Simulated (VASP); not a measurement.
```xyz
2
Lattice="0.0000 2.1314 2.0448 2.0216 0.0000 2.0448 2.0216 2.1314 0.0000" Properties=species:S:1:pos:R:3 pbc="T T T"
V      0.0000     0.0000     0.0000
N      2.1166     2.1314     2.0448
```

The base run (VASP): PBE GGA, plane waves, VASP's PBE PAW potentials (set 64). Settings: 520 eV cut-off, 14×14×14 Γ-centred mesh, first-order Methfessel-Paxton smearing of 0.10 eV, potentials V_sv N.

One setting is varied; ΔE counts from the base run. The base run took about 60 core-seconds. Costs are core time on shared hosts, one run each; read them as rough ratios.

Pressures at a finite cut-off, here 520 eV, hold a Pulay part, which wasn't tested here.

```tsv
setting	cost over the base run	electronic steps	ΔE (meV/atom)	pressure (GPa)
base run	reference	14	0.0	0.83
SYMPREC = 1E-3	within a factor of 2	14	0.0	0.83
ISYM = 1	within a factor of 2	14	0.0	0.83
ISYM = 0	about 3 times	14	0.0	0.83
ISYM = -1	(withheld)	14	0.0	0.83
```

Q: Fill in the missing entries.

A: 
- ISYM = -1, cost over the base run: about 6 times

Left out are runs that failed, have no time on record or changed the cell.

The compound is VN in the rock salt structure, which distorts at low temperature. The cell was not relaxed at this level, it is distorted from the ideal structure.
